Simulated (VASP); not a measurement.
All values below come from LDA (Ceperley-Alder, Perdew-Zunger), VASP's LDA PAW potentials (set 64) (plane waves; VASP 6.6.1).

The input files of a VASP run:

**INCAR**
```
SYSTEM = AlCl3
PREC = Accurate; ENCUT = 400; LREAL = .FALSE.
LASPH = .TRUE.
EDIFF = 1E-8; NELM = 100; ALGO = Normal
ISMEAR = 0; SIGMA = 0.01
IBRION = 8; NSW = 1
LWAVE = .FALSE.; LCHARG = .FALSE.
LEPSILON = .TRUE.
```

KPOINTS:
```
Automatic mesh
0
Gamma
5 5 4
0 0 0
```

File POSCAR:
```
AlCl3
1.0
  5.0604450598   2.9223211397  -0.0014006530
  5.0604450598  -2.9223211397   0.0014006530
  0.0000000000  -1.8998978522  -5.6672185754
Al Cl
2 6
Cartesian
  8.4371240802   0.0000000000   0.0000000000
  1.6837660394   0.0000000000  -0.0000000000
  5.0604450598   0.1811515081  -4.3451482792
  5.0604450598  -2.0810493603  -1.3220702962
  6.8548433861  -2.9347811400  -4.3542596269
  6.8548433861   1.0348832878  -1.3129589485
  3.2660467335   1.0348832878  -1.3129589485
  3.2660467335  -2.9347811400  -4.3542596269
```

POTCAR, in this order: Al Cl (LDA.64 set). Program: vasp_std.

What VASP printed:

### OUTCAR
```
 ion  position               nearest neighbor table
   1  0.834  0.834  0.000-   3 2.30   4 2.30   7 2.30   8 2.30   5 2.30   6 2.30
   2  0.166  0.166  0.000-   3 2.30   4 2.30   5 2.30   6 2.30   7 2.30   8 2.30
   3  0.780  0.220  0.767-   1 2.30   2 2.30
   4  0.220  0.780  0.233-   1 2.30   2 2.30
   5  0.425  0.930  0.768-   2 2.30   1 2.30
   6  0.930  0.425  0.232-   2 2.30   1 2.30
   7  0.575  0.070  0.232-   1 2.30   2 2.30
   8  0.070  0.575  0.768-   1 2.30   2 2.30
  LATTYP: Found a base centered monoclinic cell.
 ALAT       =     5.8446429507
 B/A-ratio  =     1.7316524217
 C/A-ratio  =     1.0226809293
 COS(beta)  =    -0.3174027665
 Subroutine PRICEL returns:
 Original cell was already a primitive cell.
 Subroutine GETGRP returns: Found  4 space group operations
The static configuration has the point symmetry C_2h.
The dynamic configuration has the point symmetry C_2h.
 Subroutine INISYM returns: Found  4 space group operations
 Subroutine IBZKPT returns following result:
 Found     33 irreducible k-points:

 Following reciprocal coordinates:
            Coordinates               Weight
  0.000000  0.000000  0.000000      1.000000
  0.200000  0.000000  0.000000      4.000000
  0.400000  0.000000  0.000000      4.000000
  0.200000  0.200000  0.000000      2.000000
  0.400000  0.200000  0.000000      4.000000
 -0.400000  0.200000 -0.000000      4.000000
 -0.200000  0.200000  0.000000      2.000000
  0.400000  0.400000  0.000000      2.000000
 -0.400000  0.400000  0.000000      2.000000
  0.000000  0.000000  0.250000      2.000000
  0.200000  0.000000  0.250000      4.000000
  0.400000  0.000000  0.250000      4.000000
 -0.400000 -0.000000  0.250000      4.000000
 -0.200000 -0.000000  0.250000      4.000000
  0.200000  0.200000  0.250000      4.000000
  0.400000  0.200000  0.250000      4.000000
 -0.400000  0.200000  0.250000      4.000000
 -0.200000  0.200000  0.250000      2.000000
  0.200000  0.400000  0.250000      4.000000
  0.400000  0.400000  0.250000      4.000000
 -0.400000  0.400000  0.250000      2.000000
  0.200000 -0.400000  0.250000      4.000000
  0.400000 -0.400000  0.250000      2.000000
  0.200000 -0.200000  0.250000      2.000000
  0.000000  0.000000  0.500000      1.000000
  0.200000  0.000000  0.500000      4.000000
  0.400000  0.000000  0.500000      4.000000
  0.200000  0.200000  0.500000      2.000000
  0.400000  0.200000  0.500000      4.000000
 -0.400000  0.200000  0.500000      4.000000
 -0.200000  0.200000  0.500000      2.000000
  0.400000  0.400000  0.500000      2.000000
 -0.400000  0.400000  0.500000      2.000000
 Subroutine IBZKPT_HF returns following result:
   k-points           NKPTS =     33   k-points in BZ     NKDIM =     33   number of bands    NBANDS=     29
   number of dos      NEDOS =    301   number of ions     NIONS =      8
   total plane-waves  NPLWV =  64000
   dimension x,y,z NGX =    40 NGY =   40 NGZ =   40
   dimension x,y,z NGXF=    80 NGYF=   80 NGZF=   80
   ions per type =               2   6
   PREC   = accura    normal or accurate (medium, high low for compatibility)
   ISTART =      0    job   : 0-new  1-cont  2-samecut
   ICHARG =      2    charge: 1-file 2-atom 10-const
   ISPIN  =      1    spin polarized calculation?
   LNONCOLLINEAR =      F non collinear calculations
   LSORBIT =      F    spin-orbit coupling
   INIWAV =      1    electr: 0-lowe 1-rand  2-diag
   ENCUT  =  400.0 eV  29.40 Ry    5.42 a.u.   9.53  9.53  9.75*2*pi/ulx,y,z
   NELM   =    100;   NELMIN=  2; NELMDL= -5     # of ELM steps
   EDIFF  = 0.1E-07   stopping-criterion for ELM
...
```

### OUTCAR
```


 HEAD OF MICROSCOPIC STATIC DIELECTRIC TENSOR (INDEPENDENT PARTICLE, excluding Hartree and local field effects)
 ------------------------------------------------------
           3.898756     0.000000     0.000000
           0.000000     3.896241     0.004580
           0.000000     0.004584     3.741139
 ------------------------------------------------------

 MACROSCOPIC STATIC DIELECTRIC TENSOR (including local field effects in DFT)
 ------------------------------------------------------
           3.441612     0.000000     0.000000
           0.000000     3.438190     0.008419
           0.000000     0.008422     3.073973
 ------------------------------------------------------

 PIEZOELECTRIC TENSOR (including local field effects)  for field in x, y, z        (e  Angst)
          XX          YY          ZZ          XY          YZ          ZX
  --------------------------------------------------------------------------------
  x     0.00000     0.00000     0.00000     0.00000     0.00000     0.00000
  y     0.00000     0.00000     0.00000     0.00000     0.00000     0.00000
  z     0.00000     0.00000     0.00000     0.00000     0.00000     0.00000

 PIEZOELECTRIC TENSOR (including local field effects)  for field in x, y, z        (C/m^2)
          XX          YY          ZZ          XY          YZ          ZX
  --------------------------------------------------------------------------------
  x     0.00000     0.00000     0.00000     0.00000     0.00000     0.00000
  y     0.00000     0.00000     0.00000     0.00000     0.00000     0.00000
  z     0.00000     0.00000     0.00000     0.00000     0.00000     0.00000

 BORN EFFECTIVE CHARGES (including local field effects) (in |e|, cummulative output)
 ---------------------------------------------------------------------------------
 ion    1
    1     3.18934     0.00000     0.00000
    2     0.00000     3.18473     0.00710
    3     0.00000     0.01181     2.17621
 ion    2
    1     3.18934     0.00000     0.00000
    2     0.00000     3.18473     0.00710
    3     0.00000     0.01181     2.17621
 ion    3
    1    -1.44534     0.00000     0.00000
    2     0.00000    -0.67978     0.18887
    3     0.00000     0.22230    -0.71319
 ion    4
    1    -1.44534     0.00000     0.00000
    2     0.00000    -0.67978     0.18887
    3     0.00000     0.22230    -0.71319
 ion    5
    1    -0.87200    -0.32689     0.16680
    2    -0.32911    -1.25248    -0.09798
    3     0.20833    -0.11705    -0.73151
 ion    6
    1    -0.87200     0.32689    -0.16680
    2     0.32911    -1.25248    -0.09798
    3    -0.20833    -0.11705    -0.73151
 ion    7
    1    -0.87200    -0.32689     0.16680
    2    -0.32911    -1.25248    -0.09798
    3     0.20833    -0.11705    -0.73151
 ion    8
    1    -0.87200     0.32689    -0.16680
    2     0.32911    -1.25248    -0.09798
    3    -0.20833    -0.11705    -0.73151

   1 f  =   13.566691 THz    85.242035 2PiTHz  452.536110 cm-1    56.107302 meV

   2 f  =   11.992259 THz    75.349587 2PiTHz  400.018711 cm-1    49.595977 meV

   3 f  =   11.984295 THz    75.299544 2PiTHz  399.753040 cm-1    49.563038 meV

   4 f  =   10.070312 THz    63.273636 2PiTHz  335.909449 cm-1    41.647445 meV

   5 f  =   10.042704 THz    63.100173 2PiTHz  334.988562 cm-1    41.533270 meV

   6 f  =    9.817204 THz    61.683314 2PiTHz  327.466687 cm-1    40.600676 meV

   7 f  =    9.113715 THz    57.263161 2PiTHz  304.000816 cm-1    37.691280 meV

   8 f  =    9.068625 THz    56.979851 2PiTHz  302.496769 cm-1    37.504802 meV

   9 f  =    7.405744 THz    46.531659 2PiTHz  247.029016 cm-1    30.627681 meV

  10 f  =    7.389296 THz    46.428317 2PiTHz  246.480387 cm-1    30.559659 meV

  11 f  =    7.361595 THz    46.254268 2PiTHz  245.556391 cm-1    30.445099 meV

  12 f  =    7.347392 THz    46.165025 2PiTHz  245.082614 cm-1    30.386358 meV

  13 f  =    6.230852 THz    39.149597 2PiTHz  207.838844 cm-1    25.768721 meV

  14 f  =    6.117073 THz    38.434704 2PiTHz  204.043596 cm-1    25.298170 meV

  15 f  =    5.252263 THz    33.000940 2PiTHz  175.196625 cm-1    21.721603 meV

  16 f  =    5.154992 THz    32.389769 2PiTHz  171.952020 cm-1    21.319324 meV

  17 f  =    5.043571 THz    31.689692 2PiTHz  168.235425 cm-1    20.858525 meV

  18 f  =    4.997418 THz    31.399706 2PiTHz  166.695933 cm-1    20.667652 meV

  19 f  =    4.018812 THz    25.250943 2PiTHz  134.053153 cm-1    16.620465 meV

  20 f  =    3.472669 THz    21.819424 2PiTHz  115.835778 cm-1    14.361800 meV

  21 f  =    3.445777 THz    21.650456 2PiTHz  114.938753 cm-1    14.250583 meV

  22 f/i=    0.001594 THz     0.010013 2PiTHz    0.053155 cm-1     0.006590 meV

  23 f/i=    0.006473 THz     0.040672 2PiTHz    0.215922 cm-1     0.026771 meV
...
```
(Selected blocks of OUTCAR.)

OUTCAR:
```
 val. band max:        1.5416747536   @ k =   0.4000   0.4000   0.0000

 cond. band min:       6.5880848987   @ k =   0.4000   0.0000   0.5000


 Fermi energy:         1.6468271768

 k-point     1 :       0.0000    0.0000    0.0000
  band No.  band energies     occupation
      1     -13.4681      2.00000
      2     -12.1035      2.00000
      3     -11.9172      2.00000
      4     -11.9160      2.00000
      5     -11.6106      2.00000
      6     -11.6049      2.00000
      7      -4.2527      2.00000
      8      -3.4110      2.00000
      9      -2.4239      2.00000
     10      -2.2889      2.00000
     11      -2.0556      2.00000
     12      -1.8296      2.00000
     13      -1.6263      2.00000
     14      -0.7107      2.00000
     15      -0.1923      2.00000
     16       0.0706      2.00000
     17       0.2076      2.00000
     18       0.3837      2.00000
     19       0.4827      2.00000
     20       1.0818      2.00000
     21       1.1679      2.00000
     22       1.3347      2.00000
     23       1.3446      2.00000
     24       1.4134      2.00000
     25       6.8584      0.00000
     26       6.9621      0.00000
     27       8.4473      0.00000
     28       9.3405      0.00000
     29       9.7694      0.00000

 k-point     2 :       0.2000    0.0000    0.0000
  band No.  band energies     occupation
      1     -13.3519      2.00000
      2     -12.0942      2.00000
      3     -12.0520      2.00000
      4     -11.9587      2.00000
      5     -11.6287      2.00000
      6     -11.6175      2.00000
      7      -4.0913      2.00000
      8      -3.3238      2.00000
      9      -2.5146      2.00000
     10      -2.2538      2.00000
     11      -1.9904      2.00000
     12      -1.7880      2.00000
     13      -1.2362      2.00000
     14      -0.4960      2.00000
     15      -0.3173      2.00000
     16      -0.0276      2.00000
     17       0.2547      2.00000
     18       0.4223      2.00000
     19       0.4705      2.00000
...
```

Tensors are in the Cartesian frame of the cell as typed.

The compound is AlCl3 in the sg12 structure. It was relaxed first, which changed the volume by -5 %.
